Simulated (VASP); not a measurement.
# GaN: band edges against strain on one scale

GaN, interface, 32 atoms in the cell. PBE, strained superlattice; PAW potentials Ga_d, N (PBE set).

Units of each material: 4; Strain of each half: 0.01.

## Input

INCAR.step1:
```
SYSTEM = GaN
ALGO = Normal
EDIFF = 1E-7
EDIFFG = -0.005
ENCUT = 600
IBRION = 2
ISIF = 3
ISMEAR = 0
KPAR = 4
LASPH = .TRUE.
LCHARG = .FALSE.
LREAL = .FALSE.
LWAVE = .FALSE.
NELM = 100
NSW = 30
PREC = Accurate
SIGMA = 0.05
```

INCAR.step2:
```
SYSTEM = GaN
ALGO = Normal
EDIFF = 1E-6
ENCUT = 500
ISMEAR = 0
KPAR = 4
LASPH = .TRUE.
LCHARG = .FALSE.
LREAL = .FALSE.
LVHAR = .TRUE.
LWAVE = .FALSE.
NELM = 100
PREC = Accurate
SIGMA = 0.05
```

INCAR.step4, as INCAR.step2 but for:
```
+ NCORE = 1
```

KPOINTS.step1:
```
k-points
0
Gamma
  9 9 9
```

KPOINTS.step2:
```
k-points
0
Gamma
  5 7 7
```

KPOINTS.step4:
```
k-points
0
Gamma
  5 7 1
```

POSCAR.step1:
```
GaN
1.0
    0.0000000000      2.2535006100      2.2535006100
    2.2535006100      0.0000000000      2.2535006100
    2.2535006100      2.2535006100      0.0000000000
Ga N
1 1
Direct
    0.0000000000      0.0000000000      0.0000000000
    0.7500000000      0.7500000000      0.7500000000
```

POSCAR.step2:
```
GaN
1.0
    4.5481838048      0.0000000000      0.0000000000
    0.0000000000      3.2160516105      0.0000000000
    0.0000000000      0.0000000000      3.1838910944
Ga N
2 2
Direct
    0.0000000000      0.0000000000      0.0000000000
    0.5000000000      0.5000000000      0.5000000000
    0.2500000000      0.5000000000      0.0000000000
    0.7500000000      0.0000000000      0.5000000000
```

POSCAR.step3:
```
GaN
1.0
    4.5481838048      0.0000000000      0.0000000000
    0.0000000000      3.2160516105      0.0000000000
    0.0000000000      0.0000000000      3.2482121266
Ga N
2 2
Direct
    0.0000000000      0.0000000000      0.0000000000
    0.5000000000      0.5000000000      0.5000000000
    0.2500000000      0.5000000000      0.0000000000
    0.7500000000      0.0000000000      0.5000000000
```

POSCAR.step4:
```
GaN
1.0
    4.5481838048      0.0000000000      0.0000000000
    0.0000000000      3.2160516105      0.0000000000
    0.0000000000      0.0000000000     25.7284128840
Ga N
16 16
Direct
    0.0000000000      0.0000000000      0.0000000000
    0.5000000000      0.5000000000      0.0618750000
    0.0000000000      0.0000000000      0.1237500000
    0.5000000000      0.5000000000      0.1856250000
    0.0000000000      0.0000000000      0.2475000000
    0.5000000000      0.5000000000      0.3093750000
    0.0000000000      0.0000000000      0.3712500000
    0.5000000000      0.5000000000      0.4331250000
    0.0000000000      0.0000000000      0.4950000000
    0.5000000000      0.5000000000      0.5581250000
    0.0000000000      0.0000000000      0.6212500000
    0.5000000000      0.5000000000      0.6843750000
    0.0000000000      0.0000000000      0.7475000000
    0.5000000000      0.5000000000      0.8106250000
    0.0000000000      0.0000000000      0.8737500000
    0.5000000000      0.5000000000      0.9368750000
    0.2500000000      0.5000000000      0.0000000000
    0.7500000000      0.0000000000      0.0618750000
    0.2500000000      0.5000000000      0.1237500000
    0.7500000000      0.0000000000      0.1856250000
    0.2500000000      0.5000000000      0.2475000000
    0.7500000000      0.0000000000      0.3093750000
    0.2500000000      0.5000000000      0.3712500000
    0.7500000000      0.0000000000      0.4331250000
    0.2500000000      0.5000000000      0.4950000000
    0.7500000000      0.0000000000      0.5581250000
    0.2500000000      0.5000000000      0.6212500000
    0.7500000000      0.0000000000      0.6843750000
    0.2500000000      0.5000000000      0.7475000000
    0.7500000000      0.0000000000      0.8106250000
    0.2500000000      0.5000000000      0.8737500000
    0.7500000000      0.0000000000      0.9368750000
```

Commands (each step's output is kept before the next begins):
```
cat potpaw_PBE.64/Ga_d/POTCAR potpaw_PBE.64/N/POTCAR > POTCAR
cp INCAR.step1 INCAR
cp KPOINTS.step1 KPOINTS
cp POSCAR.step1 POSCAR
mpirun -np 4 vasp_std > vasp.out
rm WAVECAR CHG
cp INCAR.step2 INCAR
cp KPOINTS.step2 KPOINTS
cp POSCAR.step2 POSCAR
mpirun -np 4 vasp_std > vasp.out
rm WAVECAR CHG
cp POSCAR.step3 POSCAR
mpirun -np 4 vasp_std > vasp.out
rm WAVECAR CHG
cp INCAR.step4 INCAR
cp KPOINTS.step4 KPOINTS
cp POSCAR.step4 POSCAR
mpirun -np 4 vasp_std > vasp.out
```

## Result

- Valence top per relative strain along the stack (eV): 1.45
- Conduction bottom per relative strain (eV): -4.33
- Valence top by core potentials (eV): 1.47

Limits: the edges are the highest filled and the lowest empty level on the mesh run, without spin-orbit coupling; the atoms keep their relative places in the strained layers; where strain splits an edge, another branch can lead in the pressed half than in the stretched one.

VASP 6.6.1 took 287 s on 4 cores (AMD EPYC 9R45 (Zen 5)), a shared host.
